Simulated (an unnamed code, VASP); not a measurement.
## Ru (100) slab (three-index Miller notation): VASP beside the unnamed code

One calculation is typed for both programs; each brings its own data sets. How far apart do they land? The cell is taken from a series of runs on this material, whose earlier steps may have relaxed, scaled, displaced or heated it; both programs get it as it stands.

Program: the unnamed code. Level of theory: plane waves, with VASP 6.6.1 beside it; PBE. Results are calculated unless marked as measured.

### 1. Starting point

The cell holds 24 atoms: 24 Ru. Its edges and angles: a = 5.430 Å, b = 4.280 Å, c = 27.540 Å, α = 90.0°, β = 90.0°, γ = 90.0°. It derives from Ru. Slab of Ru cut on (1 0 0), 12.5 A thick, 2 x 1 surface cells, both faces free; (so at first; earlier steps may have moved the atoms). Lattice constants are starting values near those of PBE. Vacuum lies along c.

### 2. The unnamed code: single point, PBE

The unnamed code runs on its default PAW (the set named soft_2) files.

A single point takes one fixed geometry, so differences don't come from the geometry; what else differs is listed under the comparison.

input.yaml

```yaml
crystal:
  lattice:
    - [5.43, 0.0, 0.0]
    - [0.0, 4.28, 0.0]
    - [0.0, 0.0, 27.54005]
  atoms:
    - { symbol: Ru, position: [0.0, 0.0, 0.27233] }
    - { symbol: Ru, position: [0.25, 0.5, 0.30079] }
    - { symbol: Ru, position: [0.25, 0.0, 0.35771] }
    - { symbol: Ru, position: [0.0, 0.5, 0.38617] }
    - { symbol: Ru, position: [0.0, 0.0, 0.44308] }
    - { symbol: Ru, position: [0.25, 0.5, 0.47154] }
    - { symbol: Ru, position: [0.25, 0.0, 0.52846] }
    - { symbol: Ru, position: [0.0, 0.5, 0.55692] }
    - { symbol: Ru, position: [0.0, 0.0, 0.61383] }
    - { symbol: Ru, position: [0.25, 0.5, 0.64229] }
    - { symbol: Ru, position: [0.25, 0.0, 0.69921] }
    - { symbol: Ru, position: [0.0, 0.5, 0.72767] }
    - { symbol: Ru, position: [0.5, 0.0, 0.27233] }
    - { symbol: Ru, position: [0.75, 0.5, 0.30079] }
    - { symbol: Ru, position: [0.75, 0.0, 0.35771] }
    - { symbol: Ru, position: [0.5, 0.5, 0.38617] }
    - { symbol: Ru, position: [0.5, 0.0, 0.44308] }
    - { symbol: Ru, position: [0.75, 0.5, 0.47154] }
    - { symbol: Ru, position: [0.75, 0.0, 0.52846] }
    - { symbol: Ru, position: [0.5, 0.5, 0.55692] }
    - { symbol: Ru, position: [0.5, 0.0, 0.61383] }
    - { symbol: Ru, position: [0.75, 0.5, 0.64229] }
    - { symbol: Ru, position: [0.75, 0.0, 0.69921] }
    - { symbol: Ru, position: [0.5, 0.5, 0.72767] }
kpoints:
  mp_grid: { grid: [4, 6, 1] }
hamiltonian:
  xc: pbe
scf:
  occupations: { method: fermi_dirac, width: 0.1 }
output:
  forces: true
```

The run is started by

```bash
dft run input.yaml --threads 6 --pin off --max-ram 102400MiB --backend cuda --events-out ev --progress --plain --runs-dir out
```

Numbers of over 12 decimals in the logs are rounded to 6 here.

The log of the run:

```text
Engine: dft, x86_64-unknown-linux-gnu
Pseudopotentials: kind: paw
Pseudopotential: Ru, paw, valence charge 16, recommended cutoff 420 eV (normal), Ru.paw
Functional definition: PBE
  parameter kappa = 0.804
  parameter beta = 0.066725
  exchange = pbe_x(kappa = kappa, mu = beta*pi^2/3)
  correlation = pbe_c(beta = beta)
device memory: the entry about to start is reckoned to put 13.1 GiB on a device that reports 66.7 GiB free
GPU FFT provider: cuFFT
GPU libraries: cuBLAS 13.8.2, cuFFT 12.4.0, cuSOLVER 12.3.4
Crystal: 24 atoms, lattice volume = 640.042 Å³
Basis set: ecut = 420 eV, 12437 PW (Γ), exchange–correlation on 80×60×384 points (8 copies of the dense FFT grid, shifted against one another)
Bands: 231, of which v1, the nominal top of the filled ones, is band 192 counted from 1 (191 counted from 0)
Symmetry: 16 space group operations
Space group: Pmma (ITA 51), of the structure as read, at distance tolerance 8.6e-5 Å
k-points: 12 of 24
Non-local potential: Ru, projectors of the file, l = 0: 3, l = 1: 2, l = 2: 2, l = 3: 1
PAW form: soft (Blöchl's): semilocal exchange-correlation on the pseudo side does not see the compensation charge
PAW one-centre angular grid: Ru, 590 points (default); XC on 64 Gauss nodes
Initial density: superposition of atomic densities (neutral atoms: chi_scale 0, normalization atom), corrected by the library's trained network
Initial wavefunctions: pseudopotential atomic-orbital guess
GPU buffer pool allocated for 230400 grid points (all kernels)
GPU transforms: local potential and band sums: pruned to the plane-wave sphere, on 40×30×192
Functional: x = pbe(κ = 0.804, μ = 0.219515), c = pbe(β = 0.066725)
SCF iter   1: F=—  HF=-141080.136604 eV  |F-HF|=—  |Δ(HF+E_count)|=         —  Δρ=9.36e-3  dr2=2.37e0  ethr=1.77e-3  ⟨swp⟩=6.9  Hψ=11098  notcnv=0  defer=4
preconditioner: auto → LDOS  [metal: Δε(μ)=0.003 eV  Ē_g=4.470 eV  σ=0.100 eV  W_gap=0.01  n_scr=170 (ndim 8)  ℏωp=20.3 eV  f_vac=0.440  D(μ)=31.47/eV (n_scr^D=294)  β→1.0]
SCF iter   2: F=—  HF=-141080.140064 eV  |F-HF|=—  |Δ(HF+E_count)|=   3.46e-3  Δρ=3.35e-3  dr2=1.08e-1  ethr=6.16e-4  ⟨swp⟩=1.9  Hψ=3242  notcnv=0  defer=7
SCF iter   3: F=—  HF=-141080.130326 eV  |F-HF|=—  |Δ(HF+E_count)|=   9.74e-3  Δρ=1.30e-3  dr2=1.17e-2  ethr=2.82e-5  ⟨swp⟩=2.8  Hψ=5192  notcnv=0  defer=7
SCF iter   4: F=—  HF=-141080.129128 eV  |F-HF|=—  |Δ(HF+E_count)|=   1.20e-3  Δρ=2.40e-4  dr2=5.98e-4  ethr=3.06e-6  ⟨swp⟩=2.5  Hψ=4329  notcnv=0  defer=7
SCF iter   5: F=—  HF=-141080.126680 eV  |F-HF|=—  |Δ(HF+E_count)|=   2.45e-3  Δρ=1.03e-4  dr2=1.71e-4  ethr=1.56e-7  ⟨swp⟩=2.8  Hψ=5036  notcnv=0  defer=7
SCF iter   6: F=—  HF=-141080.126684 eV  |F-HF|=—  |Δ(HF+E_count)|=   3.33e-6  Δρ=3.72e-5  dr2=2.93e-5  ethr=4.44e-8  ⟨swp⟩=2.2  Hψ=3711  notcnv=0  defer=7
SCF iter   7: F=—  HF=-141080.128301 eV  |F-HF|=—  |Δ(HF+E_count)|=   1.62e-3  Δρ=1.25e-5  dr2=2.50e-6  ethr=7.63e-9  ⟨swp⟩=2.0  Hψ=3967  notcnv=0  defer=7
SCF iter   8: F=—  HF=-141080.128302 eV  |F-HF|=—  |Δ(HF+E_count)|=   1.04e-6  Δρ=4.56e-6  dr2=1.96e-7  ethr=6.51e-10  ⟨swp⟩=2.7  Hψ=4852  notcnv=0  defer=7
SCF iter   9: F=-141080.128303 eV  HF=-141080.128303 eV  |F-HF|=1.59e-8  |Δ(HF+E_count)|=   3.32e-7  Δρ=1.49e-6  dr2=3.80e-8  ethr=2.60e-11  ⟨swp⟩=5.0  Hψ=9703  notcnv=0
SCF 1 converged in 9 iterations: F = -141080.128303 eV  dr2 = 3.80e-8
  greatest PAW one-centre occupation: 0.998 electrons in one spin orbital (limit 2), on the Ru atom at site 23 (counted from 0), in its partial waves of l = 0
SCF converged after 9 iterations
Free energy (F): -141080.128303 eV
Harris-Foulkes:  -141080.128303 eV  (|F-HF|=1.59e-8)
Internal energy: -141079.133165 eV  (E = F + TS)
E sigma→0 (E₀):  -141079.630734 eV
Entropy (-TS):   -0.995138 eV (-41.464 meV/atom)
Fermi energy:    9.690691 eV
--- Per-component energies (eV) ---
  E_band       = -6535.252824
  E_kinetic    = 12325.090739
  E_local      = -664684.408962  (includes V_loc(G=0)·N_el)
  E_nonlocal   = 8242.235528
  E_hartree    = 324314.830109
  E_xc         = -4559.990057
  E_vxc        = -5723.140518  (∫ρ·V_xc dr)
  E_paw        = -83060.434469  (= ΣΔE_a)
  E_vpaw       = -5324.792993  (= ΣTr[D̂ρ^β])
  E_aug_tail   = -0.004620  (compensation charges beyond the density's cutoff)
  E_ewald      = 266343.548567
  E_smearing   = -0.995138  (= −TS)
  E_closure    = 0.000000  (closes the sum)
  Σ components = -141080.128303   (vs F -141080.128303, Δ=0.00e0)
--- Forces (eV/Å), atoms counted from 1 ---
  atom   1  Ru     0.00000000     0.00000000     0.73860240
  atom   2  Ru     0.00000000    -0.00000000    -0.16760787
  atom   3  Ru    -0.00000000    -0.00000000    -0.53005285
  atom   4  Ru    -0.00000000     0.00000000    -0.21977480
  atom   5  Ru     0.00000000     0.00000000    -0.06087269
  atom   6  Ru    -0.00000000    -0.00000000     0.00350222
  atom   7  Ru     0.00000000     0.00000000    -0.00350222
  atom   8  Ru     0.00000000     0.00000000     0.06087269
  atom   9  Ru    -0.00000000     0.00000000     0.21977480
  atom  10  Ru     0.00000000     0.00000000     0.53005285
  atom  11  Ru    -0.00000000    -0.00000000     0.16760787
  atom  12  Ru     0.00000000     0.00000000    -0.73860240
  atom  13  Ru    -0.00000000     0.00000000     0.73860240
  atom  14  Ru     0.00000000    -0.00000000    -0.16760787
  atom  15  Ru    -0.00000000     0.00000000    -0.53005285
  atom  16  Ru    -0.00000000     0.00000000    -0.21977480
  atom  17  Ru     0.00000000     0.00000000    -0.06087269
  atom  18  Ru    -0.00000000    -0.00000000     0.00350222
  atom  19  Ru     0.00000000     0.00000000    -0.00350222
  atom  20  Ru     0.00000000     0.00000000     0.06087269
  atom  21  Ru    -0.00000000     0.00000000     0.21977480
  atom  22  Ru     0.00000000    -0.00000000     0.53005285
  atom  23  Ru     0.00000000    -0.00000000     0.16760787
  atom  24  Ru     0.00000000     0.00000000    -0.73860240
  max |Σ_I F_I| component: 1.11e-16 eV/Å
```

It took 5.4 s on 1 × NVIDIA H100 80GB HBM3 with 6 threads of AMD EPYC 7R13 (Zen 3), shared host; peak memory 1.1 GiB.

In the SCF lines HF is the Harris–Foulkes energy and dr2 the Hartree energy of the density residual, in eV; the loop may stop once dr2 is under the threshold and the program's other checks hold. Hψ counts applications of the Hamiltonian.

### 3. VASP: single point, PBE

The same cell, functional, mesh and smearing now go to VASP, with its own data sets.

Lines of VASP's logs that name or quote its potential files are left out.

INCAR

```
SYSTEM = Ru
PREC = Accurate
ENCUT = 400
EDIFF = 1E-06
NELM = 120
ISMEAR = -1
SIGMA = 0.1
LREAL = .FALSE.
ALGO = Normal
GGA = PE
NBANDS = 208
LASPH = .TRUE.
LORBIT = 11
LWAVE = .FALSE.
LCHARG = .FALSE.
ISIF = 2
GGA_COMPAT = .FALSE.
KPAR = 4
```

POSCAR

```
Ru
1.0
    5.4300000000      0.0000000000      0.0000000000
    0.0000000000      4.2800000000      0.0000000000
    0.0000000000      0.0000000000     27.5400500000
Ru
24
Direct
    0.0000000000      0.0000000000      0.2723300000
    0.2500000000      0.5000000000      0.3007900000
    0.2500000000      0.0000000000      0.3577100000
    0.0000000000      0.5000000000      0.3861700000
    0.0000000000      0.0000000000      0.4430800000
    0.2500000000      0.5000000000      0.4715400000
    0.2500000000      0.0000000000      0.5284600000
    0.0000000000      0.5000000000      0.5569200000
    0.0000000000      0.0000000000      0.6138300000
    0.2500000000      0.5000000000      0.6422900000
    0.2500000000      0.0000000000      0.6992100000
    0.0000000000      0.5000000000      0.7276700000
    0.5000000000      0.0000000000      0.2723300000
    0.7500000000      0.5000000000      0.3007900000
    0.7500000000      0.0000000000      0.3577100000
    0.5000000000      0.5000000000      0.3861700000
    0.5000000000      0.0000000000      0.4430800000
    0.7500000000      0.5000000000      0.4715400000
    0.7500000000      0.0000000000      0.5284600000
    0.5000000000      0.5000000000      0.5569200000
    0.5000000000      0.0000000000      0.6138300000
    0.7500000000      0.5000000000      0.6422900000
    0.7500000000      0.0000000000      0.6992100000
    0.5000000000      0.5000000000      0.7276700000
```

KPOINTS

```
Automatic mesh
0
Gamma
4 6 1
0 0 0
```

Potentials, in the order of the species: Ru_pv (PBE family, release 64).

The run is started by

```bash
mpirun -np 4 vasp_std
```

The log of the run:

```text
[banner, memory and clock lines left out]
running    4 mpi-ranks, on    1 nodes
 distrk:  each k-point on    1 cores,    4 groups
 distr:  one band on    1 cores,    1 groups

 POSCAR found type information on POSCAR Ru
 POSCAR found :  1 types and      24 ions
|                                                                             |
|               ----> ADVICE to this user running VASP <----                  |
|                                                                             |
|     You have a (more or less) 'large supercell' and for larger cells it     |
|     might be more efficient to use real-space projection operators.         |
|     Therefore, try LREAL= Auto in the INCAR file.                           |
|     Mind: For very accurate calculation, you might also keep the            |
|     reciprocal projection scheme (i.e. LREAL=.FALSE.).                      |
|                                                                             |

 LDA part: xc-table for (Slater+PW92), standard interpolation
 POSCAR, INCAR and KPOINTS ok, starting setup
 FFT: planning ... GRIDC
 FFT: planning ... GRID_SOFT
 FFT: planning ... GRID
 WAVECAR not read
 entering main loop
       N       E                     dE             d eps       ncg     rms          rms(c)
DAV:   1     0.347963911825E+04    0.34796E+04   -0.18932E+05  6232   0.134E+03
DAV:   2    -0.969798910020E+02   -0.35766E+04   -0.34336E+04  5328   0.456E+02
DAV:   3    -0.225420050660E+03   -0.12844E+03   -0.11975E+03  6112   0.834E+01
DAV:   4    -0.229578643069E+03   -0.41586E+01   -0.41142E+01  5840   0.124E+01
DAV:   5    -0.229802008011E+03   -0.22336E+00   -0.22330E+00  6736   0.237E+00    0.569E+01
DAV:   6    -0.256741160692E+03   -0.26939E+02   -0.76385E+01  5632   0.425E+01    0.579E+01
DAV:   7    -0.328258736723E+03   -0.71518E+02   -0.17571E+02  6080   0.685E+01    0.958E+01
DAV:   8    -0.228978200583E+03    0.99281E+02   -0.61180E+01  5896   0.221E+01    0.345E+01
DAV:   9    -0.229534707479E+03   -0.55651E+00   -0.64172E+01  5848   0.356E+01    0.387E+01
DAV:  10    -0.213368497502E+03    0.16166E+02   -0.22110E+01  5520   0.190E+01    0.117E+01
DAV:  11    -0.213329606301E+03    0.38891E-01   -0.21891E+00  5760   0.476E+00    0.908E+00
DAV:  12    -0.213297559931E+03    0.32046E-01   -0.20776E-01  5760   0.203E+00    0.852E+00
DAV:  13    -0.213288532556E+03    0.90274E-02   -0.11676E-01  5544   0.190E+00    0.720E+00
DAV:  14    -0.213253368201E+03    0.35164E-01   -0.26058E-02  5504   0.100E+00    0.646E+00
[...]
DAV:  24    -0.213178779646E+03   -0.10727E-03   -0.10376E-05  4632   0.583E-03    0.175E-02
DAV:  25    -0.213178929376E+03   -0.14973E-03   -0.23226E-05  4384   0.184E-02    0.956E-03
DAV:  26    -0.213179012212E+03   -0.82836E-04   -0.35053E-06  3992   0.652E-03    0.494E-03
DAV:  27    -0.213179099430E+03   -0.87218E-04   -0.27329E-06  3672   0.239E-03    0.391E-03
DAV:  28    -0.213179131983E+03   -0.32553E-04   -0.90371E-07  3344   0.190E-03    0.199E-03
DAV:  29    -0.213179151706E+03   -0.19723E-04   -0.62464E-07  3384   0.117E-03    0.845E-04
DAV:  30    -0.213179158236E+03   -0.65301E-05   -0.34371E-07  3216   0.627E-04    0.380E-04
DAV:  31    -0.213179158912E+03   -0.67663E-06   -0.38642E-08  2864   0.322E-04
   1 F= -.21317916E+03 E0= -.21268079E+03  d E =-.996737E+00
```

[end of part 1 of 2]

[Lines on the potential files, build, host, timing and source positions are cut from VASP's logs without a mark.]

[Logs are printed without paths, hosts, clocks, repeated set-up lines and the standing remarks that a program may print on its own settings, such as how far it seeks lower states.]

[Hosts, paths, dates, database ids (printed as entryN), source tags and the programs' standing remarks are cut or masked in the printed files.]

[VASP runs that did not converge can be left out without a line of their own.]
